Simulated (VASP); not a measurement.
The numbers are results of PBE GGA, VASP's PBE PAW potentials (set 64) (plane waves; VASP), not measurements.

The input files of a VASP run:

**KPOINTS**
```
Regular mesh
0
Gamma
12 12 12
0 0 0
```

**INCAR**
```
SYSTEM = Sn
PREC = Accurate; ENCUT = 400; LREAL = .False.
LASPH = .True.
EDIFF = 1E-6; NELM = 100; ALGO = Normal
LMAXMIX = 4
ISMEAR = 0; SIGMA = 0.2
GGA = PE
ISIF = 2
LWAVE = .False.; LCHARG = .False.
```

POSCAR:
```
Sn
4.3393220
 -0.6598957164   0.6547529775   0.3685596506
  0.6598957164  -0.6547529775   0.3685596506
  0.6598957164   0.6547529775  -0.3685596506
Sn
2
direct
  0.2500000000   0.7500000000   0.5000000000
  0.0000000000   0.0056100000   0.0056100000
```

POTCAR, in this order: Sn_d (PBE.64 set). Program: vasp_std.

The resulting files:

### OSZICAR
```
       N       E                     dE             d eps       ncg     rms          rms(c)
DAV:   1     0.186816768131E+03    0.18682E+03   -0.13145E+04 17226   0.213E+03
DAV:   2     0.861415901516E+01   -0.17820E+03   -0.17615E+03 17198   0.409E+02
DAV:   3    -0.711072664029E+01   -0.15725E+02   -0.15558E+02 19824   0.130E+02
DAV:   4    -0.754638111873E+01   -0.43565E+00   -0.43458E+00 19612   0.239E+01
DAV:   5    -0.756275290835E+01   -0.16372E-01   -0.16370E-01 23108   0.411E+00    0.260E+00
DAV:   6    -0.754268500817E+01    0.20068E-01   -0.34487E-02 22462   0.300E+00    0.146E+00
DAV:   7    -0.753639193174E+01    0.62931E-02   -0.23300E-02 22254   0.241E+00    0.169E-01
DAV:   8    -0.753628388555E+01    0.10805E-03   -0.24148E-03 19948   0.726E-01    0.329E-02
DAV:   9    -0.753629338151E+01   -0.94960E-05   -0.69847E-05 21290   0.907E-02    0.142E-02
DAV:  10    -0.753629097542E+01    0.24061E-05   -0.81244E-06 20910   0.390E-02    0.278E-03
DAV:  11    -0.753629096071E+01    0.14712E-07   -0.41565E-07  9324   0.970E-03
   1 F= -.75362910E+01 E0= -.75276651E+01  d E =-.172516E-01
```

**OUTCAR**
```
------------------------ aborting loop because EDIFF is reached ----------------------------------------
  FORCE on cell =-STRESS in cart. coord.  units (eV):
  Direction    XX          YY          ZZ          XY          YZ          ZX
  --------------------------------------------------------------------------------------
  Total        1.8903674      2.2307909      1.0049469      0.0000000      0.0000000      0.0957896
  in kB       58.1929789     68.6725595     30.9362362      0.0000000      0.0000000      2.9487829
  external PRESSURE =      52.6005915 kB  Pullay stress =       0.0000000 kB
  volume of cell :       52.05
      direct lattice vectors                 reciprocal lattice vectors
    -2.863500000  2.841184000  1.599299000     0.000000000  0.175982970  0.312636974
     2.863500000 -2.841184000  1.599299000     0.174611489  0.000000000  0.312636974
     2.863500000  2.841184000 -1.599299000     0.174611489  0.175982970  0.000000000
 POSITION                                       TOTAL-FORCE (eV/Angst)
 -----------------------------------------------------------------------------------
      2.86350      0.00000      0.79965         0.156335      0.000000     -0.027791
      0.03213      0.00000      0.00000        -0.156335      0.000000      0.027791
 -----------------------------------------------------------------------------------
    total drift:                                0.000183      0.000002      0.000001
  FREE ENERGIE OF THE ION-ELECTRON SYSTEM (eV)
  ---------------------------------------------------
  free  energy   TOTEN  =        -7.5362909607 eV

  energy  without entropy=       -7.5190393131  energy(sigma->0) =       -7.52766514
```
(Selected blocks of OUTCAR.)

### OUTCAR
```
 val. band max:        8.5370881525   @ k =   0.0833   0.4167   0.0833

 cond. band min:       8.5421184235   @ k =   0.4167   0.5000  -0.0000


 Fermi energy:         8.5380123735

 k-point     1 :       0.0000    0.0000    0.0000
  band No.  band energies     occupation
      1     -13.2350      2.00000
      2     -13.1009      2.00000
      3     -13.0898      2.00000
      4     -13.0397      2.00000
      5     -12.9054      2.00000
      6     -12.9026      2.00000
      7     -12.8894      2.00000
      8     -12.8887      2.00000
      9     -12.7736      2.00000
     10     -12.6485      2.00000
     11      -2.9500      2.00000
     12       5.3063      2.00000
     13       6.4807      2.00000
     14       6.5706      2.00000
     15      11.5164      0.00000
     16      15.0504      0.00000
     17      15.2526      0.00000
     18      15.3141      0.00000

 k-point     2 :       0.0833    0.0000    0.0000
  band No.  band energies     occupation
      1     -13.2300      2.00000
      2     -13.0887      2.00000
      3     -13.0838      2.00000
      4     -13.0256      2.00000
      5     -12.9135      2.00000
      6     -12.9111      2.00000
      7     -12.8900      2.00000
      8     -12.8883      2.00000
      9     -12.7768      2.00000
     10     -12.6539      2.00000
     11      -2.8108      2.00000
     12       4.9872      2.00000
     13       6.5668      2.00000
     14       7.0602      2.00000
     15      11.7604      0.00000
     16      13.9068      0.00000
     17      14.1248      0.00000
     18      14.9770      0.00000

 k-point     3 :       0.1667    0.0000    0.0000
  band No.  band energies     occupation
      1     -13.2156      2.00000
      2     -13.0675      2.00000
      3     -13.0588      2.00000
      4     -12.9972      2.00000
      5     -12.9342      2.00000
      6     -12.9122      2.00000
      7     -12.8980      2.00000
      8     -12.8921      2.00000
      9     -12.7858      2.00000
...
```

Unless said otherwise, spin-orbit coupling is left out, though it shifts the bands of the heavy elements here.

The compound is Sn in a distorted beta structure: the two in-plane axes, equal in the ideal tetragonal crystal, are strained to differ, and one atom is moved slightly off its site, which gives the forces. The cell was not relaxed at this level. It is a metal, so the small distance between the printed band maximum and minimum is no gap. The run is one of a series of settings (ISMEAR = 0, SIGMA = 0.2 against the base run), some of them coarse on purpose.
